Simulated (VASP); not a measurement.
These are PBE GGA, VASP's PBE PAW potentials (set 64) (plane waves; VASP) values and carry that method's errors.

VASP ran on this input.

KPOINTS:
```
Automatic
0
Monkhorst Pack
2 2 2
```

### POSCAR
```
AlCu30
1
    7.2630069020    -0.0000000000     0.0000000000
   -0.0000000000     7.2630069020    -0.0000000000
    0.0000000000     0.0000000000     7.2630069020
Cu Al
30 1
Direct
  0.4959310000   0.0000160000  -0.0000350000
  0.7469570000   0.2470260000  -0.0023390000
  0.7493230000  -0.0020930000   0.2465430000
 -0.0012840000  -0.0027690000   0.0031460000
  0.2537480000   0.2461670000   0.0016550000
  0.5006050000   0.5033080000   0.0013870000
  0.7503980000   0.7516820000  -0.0009430000
  0.2516160000   0.0027000000   0.2497150000
  0.7472550000   0.5001750000   0.2537020000
  0.5012430000   0.0029990000   0.5039130000
  0.7473870000   0.2478650000   0.5031030000
  0.7533760000   0.0021460000   0.7487280000
 -0.0003030000   0.5009190000  -0.0000310000
  0.2498170000   0.7494640000   0.0030780000
 -0.0025980000   0.2515600000   0.2516910000
  0.2535340000   0.4961730000   0.2512230000
  0.5011470000   0.7496820000   0.2462860000
 -0.0038350000  -0.0027460000   0.5024480000
  0.2471960000   0.2469980000   0.4987780000
  0.7498710000   0.7516430000   0.5025030000
  0.2480620000   0.0034030000   0.7460350000
  0.4989620000   0.2475040000   0.7486940000
  0.7495360000   0.4999850000   0.7492880000
 -0.0023750000   0.7476450000   0.2477750000
  0.0019040000   0.4993010000   0.5006970000
  0.2499530000   0.7494190000   0.5019510000
  0.0004670000   0.2483600000   0.7539120000
  0.2477130000   0.4969980000   0.7509550000
  0.4999330000   0.7473670000   0.7467530000
  0.0003290000   0.7482490000   0.7467010000
  0.5036610000   0.5025240000   0.5040170000
```

**INCAR**
```
! general
SYSTEM  = AlCu30
PREC    = Normal
ENCUT   = 400   ! plane-wave cut-off (eV)
LREAL   = Auto
LASPH   = T
ISYM    = 0

! electronic loop
EDIFF   = 1E-5   ! SCF stop (eV)
NELM    = 100   ! most electronic steps
NELMIN  = 4
ALGO    = Fast   ! Davidson, then RMM-DIIS
LMAXMIX = 4   ! l cut-off of mixed one-centre charges

! smearing
ISMEAR  = 1
SIGMA   = 0.1   ! width (eV)

! functional
GGA     = PE   ! PBE

! ions
IBRION  = 2   ! conjugate gradients
NSW     = 60
ISIF    = 2   ! forces and stress, cell fixed
EDIFFG  = -0.03

! output
LWAVE   = F
LCHARG  = F
```

POTCAR, in this order: Cu Al (PBE.64 set). Program: vasp_std.

What VASP printed:

**OUTCAR**
```
 ion  position               nearest neighbor table
   1  0.496  0.000  1.000-   5 2.51   8 2.54  14 2.55  17 2.55   2 2.56  22 2.56   3 2.57  21 2.58
                             7 2.58  29 2.60  12 2.61
   2  0.747  0.247  0.998-  12 2.54  22 2.55  27 2.55   3 2.56   1 2.56  23 2.57   4 2.58   6 2.58
                            15 2.59  13 2.60   9 2.62
   3  0.749  0.998  0.247-   4 2.53   7 2.54  17 2.55   2 2.56  24 2.56   1 2.57  15 2.58  20 2.58
                            18 2.58  10 2.60  11 2.60
   4  0.999  0.997  0.003-   3 2.53   7 2.54  24 2.54  14 2.56   8 2.57  12 2.57  27 2.57   2 2.58
                            15 2.58   5 2.59  30 2.60  21 2.60
   5  0.254  0.246  0.002-   1 2.51   8 2.52  22 2.56  21 2.56  16 2.57  27 2.57  28 2.58   4 2.59
                             6 2.59  15 2.60  13 2.61
   6  0.501  0.503  0.001-  17 2.52  14 2.55  16 2.55   7 2.56  29 2.56   9 2.56  23 2.57   2 2.58
                            28 2.59   5 2.59  22 2.61
   7  0.750  0.752  0.999-   3 2.54   4 2.54  24 2.55  17 2.55   6 2.56  13 2.57  12 2.57  23 2.58
                            30 2.58  29 2.58   1 2.58   9 2.60
   8  0.252  0.003  0.250-   5 2.52  19 2.53   1 2.54   4 2.57  14 2.57  17 2.58  15 2.58  10 2.59
                            26 2.60  18 2.61  24 2.61
   9  0.747  0.500  0.254-  31 2.54  17 2.55  24 2.56  15 2.56   6 2.56  20 2.57  25 2.58  11 2.58
                            13 2.60   7 2.60   2 2.62
  10  0.501  0.003  0.504-  22 2.51  11 2.52  21 2.54  12 2.55  19 2.56  29 2.56  20 2.57   8 2.59
                            26 2.59   3 2.60  17 2.62
  11  0.747  0.248  0.503-  10 2.52  12 2.52  22 2.54  23 2.56  31 2.56  18 2.56  15 2.58   9 2.58
                            27 2.59  25 2.60   3 2.60
  12  0.753  0.002  0.749-  18 2.51  11 2.52  27 2.53   2 2.54  20 2.55  10 2.55  22 2.57   4 2.57
                             7 2.57  30 2.57  29 2.61   1 2.61
  13  1.000  0.501  1.000-  24 2.54  28 2.55  27 2.56  14 2.56   7 2.57  30 2.57  23 2.57  15 2.57
                            16 2.59   9 2.60   2 2.60   5 2.61
  14  0.250  0.749  0.003-  17 2.54   1 2.55  24 2.55   6 2.55  13 2.56   4 2.56   8 2.57  16 2.58
                            28 2.59  30 2.60  29 2.60  21 2.62
  15  0.997  0.252  0.252-  25 2.55  19 2.55   9 2.56  16 2.57  13 2.57  11 2.58   3 2.58   4 2.58
                             8 2.58   2 2.59  18 2.59   5 2.60
  16  0.254  0.496  0.251-  19 2.55   6 2.55   5 2.57  15 2.57  25 2.57  17 2.57  14 2.58  31 2.58
                            26 2.59  13 2.59  24 2.61
  17  0.501  0.750  0.246-   6 2.52  14 2.54   9 2.55   3 2.55   7 2.55   1 2.55  16 2.57   8 2.58
                            20 2.59  31 2.59  26 2.60  10 2.62
  18  0.996  0.997  0.502-  12 2.51  20 2.53  30 2.53  21 2.55  11 2.56  19 2.57  26 2.58  27 2.58
                             3 2.58  24 2.59  15 2.59   8 2.61
  19  0.247  0.247  0.499-  21 2.52   8 2.53  16 2.55  15 2.55  25 2.56  10 2.56  18 2.57  22 2.58
                            27 2.58  28 2.58  31 2.63
  20  0.750  0.752  0.503-  18 2.53  29 2.54  30 2.54  31 2.54  12 2.55  23 2.56  10 2.57   9 2.57
                             3 2.58  24 2.58  25 2.59  17 2.59
  21  0.248  0.003  0.746-  19 2.52  27 2.53  22 2.54  10 2.54  18 2.55  26 2.56   5 2.56   1 2.58
                            30 2.58   4 2.60  29 2.61  14 2.62
  22  0.499  0.248  0.749-  10 2.51  11 2.54  21 2.54   2 2.55   5 2.56   1 2.56  31 2.57  12 2.57
                            28 2.57  19 2.58  23 2.58   6 2.61
  23  0.750  0.500  0.749-  31 2.52  29 2.55  11 2.56  20 2.56  30 2.56  13 2.57  25 2.57   6 2.57
                             2 2.57   7 2.58  27 2.58  22 2.58
  24  0.998  0.748  0.248-   4 2.54  13 2.54   7 2.55  14 2.55   9 2.56   3 2.56  25 2.57  20 2.58
                            18 2.59  26 2.60  16 2.61   8 2.61
  25  0.002  0.499  0.501-  30 2.54  28 2.55  15 2.55  19 2.56  26 2.56  23 2.57  16 2.57  24 2.57
                             9 2.58  27 2.59  20 2.59  11 2.60
  26  0.250  0.749  0.502-  30 2.54  29 2.54  21 2.56  25 2.56  31 2.57  28 2.58  18 2.58  16 2.59
                            10 2.59   8 2.60  24 2.60  17 2.60
  27  0.000  0.248  0.754-  21 2.53  12 2.53  28 2.55   2 2.55  13 2.56   4 2.57   5 2.57  19 2.58
                            23 2.58  18 2.58  11 2.59  25 2.59
  28  0.248  0.497  0.751-  27 2.55  25 2.55  13 2.55  30 2.56  22 2.57  26 2.58   5 2.58  19 2.58
                            29 2.58  31 2.58   6 2.59  14 2.59
  29  0.500  0.747  0.747-  31 2.50  20 2.54  26 2.54  23 2.55  10 2.56   6 2.56  28 2.58   7 2.58
                             1 2.60  14 2.60  21 2.61  12 2.61
  30  0.000  0.748  0.747-  18 2.53  26 2.54  20 2.54  25 2.54  28 2.56  23 2.56  13 2.57  12 2.57
                             7 2.58  21 2.58   4 2.60  14 2.60
  31  0.504  0.503  0.504-  29 2.50  23 2.52   9 2.54  20 2.54  11 2.56  22 2.57  26 2.57  16 2.58
                            28 2.58  17 2.59  19 2.63
 Subroutine IBZKPT returns following result:
 Found      4 irreducible k-points:

 Following reciprocal coordinates:
            Coordinates               Weight
  0.250000  0.250000  0.250000      2.000000
 -0.250000  0.250000  0.250000      2.000000
 -0.250000 -0.250000  0.250000      2.000000
  0.250000 -0.250000  0.250000      2.000000
   k-points           NKPTS =      4   k-points in BZ     NKDIM =      4   number of bands    NBANDS=    199
   number of dos      NEDOS =    301   number of ions     NIONS =     31
   total plane-waves  NPLWV =  46656
...
```

### OSZICAR
```
       N       E                     dE             d eps       ncg     rms          rms(c)
DAV:   1     0.337880057855E+04    0.33788E+04   -0.11053E+05  1592   0.242E+03
DAV:   2     0.493528840044E+03   -0.28853E+04   -0.27986E+04  1592   0.561E+02
DAV:   3    -0.952416634742E+02   -0.58877E+03   -0.54792E+03  1592   0.273E+02
DAV:   4    -0.141145074912E+03   -0.45903E+02   -0.43104E+02  1683   0.104E+02
DAV:   5    -0.142211986584E+03   -0.10669E+01   -0.10616E+01  1776   0.185E+01    0.434E+01
RMM:   6    -0.126740011928E+03    0.15472E+02   -0.31613E+02  1596   0.108E+02    0.252E+01
RMM:   7    -0.113975042198E+03    0.12765E+02   -0.70848E+01  1596   0.550E+01    0.350E+00
RMM:   8    -0.114115938647E+03   -0.14090E+00   -0.27947E+00  1693   0.650E+00    0.266E+00
RMM:   9    -0.114043043657E+03    0.72895E-01   -0.80730E-01  1638   0.394E+00    0.844E-01
RMM:  10    -0.114055471472E+03   -0.12428E-01   -0.31584E-01  1888   0.186E+00    0.405E-01
RMM:  11    -0.114055499057E+03   -0.27584E-04   -0.45602E-02  1706   0.805E-01    0.329E-01
RMM:  12    -0.114054776911E+03    0.72215E-03   -0.15890E-02  1808   0.460E-01    0.168E-01
RMM:  13    -0.114054889999E+03   -0.11309E-03   -0.49024E-03  1875   0.222E-01    0.944E-02
RMM:  14    -0.114054877651E+03    0.12349E-04   -0.90034E-04  1777   0.124E-01    0.431E-02
RMM:  15    -0.114054910220E+03   -0.32569E-04   -0.36708E-04  1883   0.683E-02    0.221E-02
RMM:  16    -0.114054911895E+03   -0.16755E-05   -0.69901E-05  1393   0.327E-02
   1 F= -.11405491E+03 E0= -.11406154E+03  d E =-.114055E+03
       N       E                     dE             d eps       ncg     rms          rms(c)
DAV:   1    -0.114084296089E+03   -0.29386E-01   -0.20449E+01  1712   0.110E+01    0.341E-01
RMM:   2    -0.114109819319E+03   -0.25523E-01   -0.27974E-01  1598   0.295E+00    0.393E-01
RMM:   3    -0.114123781079E+03   -0.13962E-01   -0.16531E-01  2248   0.141E+00    0.254E-01
RMM:   4    -0.114123544226E+03    0.23685E-03   -0.67940E-03  2181   0.250E-01    0.227E-01
RMM:   5    -0.114123238549E+03    0.30568E-03   -0.41621E-04  1712   0.894E-02    0.196E-01
RMM:   6    -0.114122456033E+03    0.78252E-03   -0.14120E-03  1818   0.151E-01    0.812E-02
RMM:   7    -0.114122462093E+03   -0.60595E-05   -0.89962E-04  1618   0.152E-01    0.658E-02
RMM:   8    -0.114122404783E+03    0.57310E-04   -0.22628E-04  1607   0.781E-02    0.253E-02
RMM:   9    -0.114122404716E+03    0.67041E-07   -0.10623E-04  1407   0.331E-02    0.190E-02
RMM:  10    -0.114122397273E+03    0.74427E-05   -0.24643E-05   971   0.215E-02
   2 F= -.11412240E+03 E0= -.11412953E+03  d E =-.674854E-01
       N       E                     dE             d eps       ncg     rms          rms(c)
DAV:   1    -0.114086440138E+03    0.35965E-01   -0.35069E+01  1704   0.145E+01    0.458E-01
RMM:   2    -0.114130984593E+03   -0.44544E-01   -0.48879E-01  1598   0.386E+00    0.553E-01
RMM:   3    -0.114155279283E+03   -0.24295E-01   -0.29373E-01  2241   0.190E+00    0.339E-01
RMM:   4    -0.114154892794E+03    0.38649E-03   -0.12766E-02  2167   0.347E-01    0.301E-01
RMM:   5    -0.114154363045E+03    0.52975E-03   -0.77852E-04  1716   0.120E-01    0.261E-01
RMM:   6    -0.114153049167E+03    0.13139E-02   -0.30630E-03  2142   0.203E-01    0.113E-01
RMM:   7    -0.114153006534E+03    0.42633E-04   -0.11541E-03  1618   0.177E-01    0.855E-02
RMM:   8    -0.114152885716E+03    0.12082E-03   -0.23351E-04  1595   0.862E-02    0.330E-02
RMM:   9    -0.114152875330E+03    0.10386E-04   -0.85557E-05  1636   0.338E-02    0.210E-02
RMM:  10    -0.114152869232E+03    0.60975E-05   -0.51829E-05  1439   0.233E-02
   3 F= -.11415287E+03 E0= -.11416050E+03  d E =-.979573E-01
       N       E                     dE             d eps       ncg     rms          rms(c)
DAV:   1    -0.114154241953E+03   -0.13666E-02   -0.40259E+00  1712   0.486E+00    0.134E-01
RMM:   2    -0.114158824787E+03   -0.45828E-02   -0.48993E-02  1599   0.126E+00    0.125E-01
RMM:   3    -0.114161371534E+03   -0.25467E-02   -0.28041E-02  2252   0.573E-01    0.109E-01
RMM:   4    -0.114161323878E+03    0.47657E-04   -0.11409E-03  2202   0.988E-02    0.976E-02
RMM:   5    -0.114161273545E+03    0.50332E-04   -0.52107E-05  1155   0.299E-02    0.885E-02
RMM:   6    -0.114161103291E+03    0.17025E-03   -0.39000E-04  2270   0.686E-02    0.343E-02
RMM:   7    -0.114161100417E+03    0.28742E-05   -0.91934E-05  1590   0.501E-02
   4 F= -.11416110E+03 E0= -.11416888E+03  d E =-.823118E-02
       N       E                     dE             d eps       ncg     rms          rms(c)
DAV:   1    -0.114156044387E+03    0.50589E-02   -0.44915E+00  1712   0.514E+00    0.147E-01
RMM:   2    -0.114161207431E+03   -0.51630E-02   -0.55226E-02  1598   0.133E+00    0.136E-01
RMM:   3    -0.114164106076E+03   -0.28986E-02   -0.31983E-02  2251   0.615E-01    0.112E-01
RMM:   4    -0.114164058899E+03    0.47177E-04   -0.13076E-03  2184   0.108E-01    0.999E-02
RMM:   5    -0.114164007915E+03    0.50984E-04   -0.67053E-05  1322   0.338E-02    0.906E-02
RMM:   6    -0.114163820676E+03    0.18724E-03   -0.34183E-04  2270   0.610E-02    0.293E-02
RMM:   7    -0.114163822725E+03   -0.20493E-05   -0.84706E-05  1587   0.479E-02
   5 F= -.11416382E+03 E0= -.11417177E+03  d E =-.109535E-01
       N       E                     dE             d eps       ncg     rms          rms(c)
DAV:   1    -0.114163841314E+03   -0.20638E-04   -0.98437E-01  1712   0.241E+00    0.647E-02
RMM:   2    -0.114164909366E+03   -0.10681E-02   -0.11184E-02  1597   0.598E-01    0.515E-02
RMM:   3    -0.114165517948E+03   -0.60858E-03   -0.64940E-03  2224   0.279E-01    0.520E-02
RMM:   4    -0.114165507657E+03    0.10291E-04   -0.24967E-04  1656   0.490E-02    0.465E-02
RMM:   5    -0.114165494035E+03    0.13622E-04   -0.25526E-05   961   0.280E-02    0.405E-02
RMM:   6    -0.114165462448E+03    0.31588E-04   -0.55909E-05  1575   0.353E-02    0.282E-02
RMM:   7    -0.114165458053E+03    0.43940E-05   -0.10300E-04  1591   0.379E-02    0.177E-02
RMM:   8    -0.114165453988E+03    0.40657E-05   -0.82371E-06   876   0.143E-02
   6 F= -.11416545E+03 E0= -.11417342E+03  d E =-.163126E-02
       N       E                     dE             d eps       ncg     rms          rms(c)
DAV:   1    -0.114164176382E+03    0.12817E-02   -0.12146E+00  1712   0.267E+00    0.678E-02
RMM:   2    -0.114165480065E+03   -0.13037E-02   -0.13561E-02  1601   0.666E-01    0.529E-02
RMM:   3    -0.114166211513E+03   -0.73145E-03   -0.77105E-03  2230   0.298E-01    0.566E-02
RMM:   4    -0.114166198788E+03    0.12726E-04   -0.29756E-04  1726   0.517E-02    0.503E-02
RMM:   5    -0.114166181421E+03    0.17366E-04   -0.26494E-05  1022   0.289E-02    0.431E-02
RMM:   6    -0.114166137176E+03    0.44245E-04   -0.81302E-05  1591   0.326E-02    0.198E-02
RMM:   7    -0.114166140187E+03   -0.30116E-05   -0.76649E-05  1579   0.345E-02
   7 F= -.11416614E+03 E0= -.11417414E+03  d E =-.231746E-02
```

OUTCAR:
```
------------------------ aborting loop because EDIFF is reached ----------------------------------------
  FORCE on cell =-STRESS in cart. coord.  units (eV):
  Direction    XX          YY          ZZ          XY          YZ          ZX
  --------------------------------------------------------------------------------------
  Total        1.1886637      1.1230320      1.1441232      0.0079184     -0.7729473     -0.0018821
  in kB        4.9707305      4.6962730      4.7844717      0.0331130     -3.2322960     -0.0078706
  external PRESSURE =       4.8171584 kB  Pullay stress =       0.0000000 kB
  volume of cell :      383.13
      direct lattice vectors                 reciprocal lattice vectors
     7.263006902  0.000000000  0.000000000     0.137684022  0.000000000  0.000000000
     0.000000000  7.263006902  0.000000000     0.000000000  0.137684022  0.000000000
     0.000000000  0.000000000  7.263006902     0.000000000  0.000000000  0.137684022
 POSITION                                       TOTAL-FORCE (eV/Angst)
 -----------------------------------------------------------------------------------
      3.62609      0.00273      0.00829         0.016835     -0.011795      0.000407
      5.42457      1.81689      0.02532         0.020333     -0.006833     -0.007926
      5.42626      0.01902      1.82018         0.012632     -0.007421      0.003513
      7.26170      7.26042      0.00649        -0.005539      0.006786     -0.003435
      1.83209      1.81565      0.02729        -0.016884      0.001636     -0.013887
      3.63019      3.60955      0.01839        -0.003139      0.000186      0.009910
      5.44739      5.44093      0.01234        -0.017648      0.007200     -0.014162
      1.82919      0.01711      1.82214        -0.007523     -0.003059      0.008530
      5.42598      3.61435      1.82283         0.025698     -0.004673      0.001191
      3.63006      0.01936      3.61245        -0.007263     -0.001166     -0.000315
      5.43366      1.81694      3.62157        -0.001892      0.001814      0.002725
      5.44598      0.00663      5.44803        -0.008099     -0.010120      0.006145
      7.26009      3.61750      0.01139         0.004389      0.001347     -0.011257
      1.81402      5.43978      0.01458        -0.002763      0.003060     -0.019967
      7.25985      1.80467      1.81021        -0.001009     -0.002572     -0.005659
      1.83280      3.61068      1.82294        -0.022381      0.010262     -0.001743
      3.63017      5.44393      1.81058        -0.002414      0.000843      0.005047
      7.25779      0.00292      3.62271         0.015238     -0.011680      0.007441
      1.82453      1.81715      3.62173        -0.001727     -0.006529      0.000497
      5.44164      5.44926      3.63125        -0.000177      0.008455     -0.009170
      1.81193      0.00666      5.44670         0.002203     -0.016853     -0.001700
      3.62792      1.80236      5.45060         0.007689      0.015218     -0.009641
      5.44351      3.62552      5.45448        -0.004295     -0.009875      0.010911
      7.26017      5.43971      1.80870         0.002557      0.010741      0.001171
      7.26110      3.62119      3.62651        -0.000357      0.009949      0.010808
      1.81729      5.44756      3.62801        -0.002989      0.014008      0.007293
      7.26048      1.80039      5.45052         0.000420      0.009012      0.007993
      1.81569      3.62360      5.45705         0.001394      0.000345     -0.000209
      3.62838      5.44415      5.44563         0.000400      0.003008      0.017073
      7.26220      5.44344      5.44937         0.001276      0.000553      0.001406
      3.62987      3.60471      3.61435        -0.004962     -0.011846     -0.002989
 -----------------------------------------------------------------------------------
    total drift:                                0.031421      0.046854     -0.039771
  FREE ENERGIE OF THE ION-ELECTRON SYSTEM (eV)
  ---------------------------------------------------
  free  energy   TOTEN  =      -114.1661401875 eV

  energy  without entropy=     -114.1901356235  energy(sigma->0) =     -114.17413867

 reached required accuracy - stopping structural energy minimisation
```
(Selected blocks of OUTCAR.)

### CONTCAR
```
AlCu30
   1.00000000000000
     7.2630069019999999    0.0000000000000000    0.0000000000000000
     0.0000000000000000    7.2630069019999999    0.0000000000000000
     0.0000000000000000    0.0000000000000000    7.2630069019999999
  Cu              Al
    30     1
Direct
     0.4992546340005552    0.0003757529985969    0.0011420705563636
     0.7468764679529645    0.2501568427825903    0.0034866522974722
     0.7471086684263856    0.0026186446522686    0.2506096299290295
     0.9998201431536670    0.9996438065673989    0.0008931543830752
     0.2522494636027430    0.2499865948427592    0.0037578197606605
     0.4998185616409458    0.4969770760547644    0.0025325457693575
     0.7500187499235369    0.7491291015216726    0.0016985183555016
     0.2518508723931740    0.0023550985351265    0.2508789288815694
     0.7470707153205839    0.4976381665243410    0.2509740504745577
     0.4998013796344655    0.0026649971943584    0.4973766413836582
     0.7481285924517116    0.2501638140397455    0.4986320939713965
     0.7498247296282293    0.0009125884324265    0.7501064356082383
     0.9995985181726896    0.4980714834077463    0.0015676675069195
     0.2497617232795897    0.7489705496649792    0.0020070345166003
     0.9995649471465649    0.2484737881860076    0.2492373625029400
     0.2523475038012344    0.4971324283972495    0.2509897813817107
     0.4998169495228336    0.7495423176816454    0.2492875744197675
     0.9992812679914473    0.0004022465842097    0.4987887213521888
     0.2512083825341392    0.2501930364586973    0.4986544555174377
     0.7492264458567864    0.7502762898876572    0.4999648068152568
     0.2494731419134087    0.0009175308107822    0.7499240004990529
     0.4995069328262595    0.2481565794043274    0.7504609526052448
     0.7494838192748002    0.4991755731472337    0.7509944849784718
     0.9996097121480254    0.7489612580314979    0.2490285630382285
     0.9997370994218023    0.4985795950007266    0.4993120380776326
     0.2502117574369792    0.7500413898175275    0.4995193278411779
     0.9996521827573918    0.2478851830440946    0.7504501271211547
     0.2499909275537958    0.4989113941578442    0.7513486982105014
     0.4995702063712924    0.7495723263008095    0.7497756856152258
     0.9998889357191948    0.7494740598824212    0.7502913232501945
     0.4997755681428070    0.4963104859884909    0.4976378533794170
```

The cell is a supercell with a defect, built from Cu (fcc): one Al atom on a Cu site, next to a Cu vacancy that stays empty. It is an end point of the hop in which Al and the vacancy trade places. The run is not spin-polarised, so no state with unpaired spins was tried.
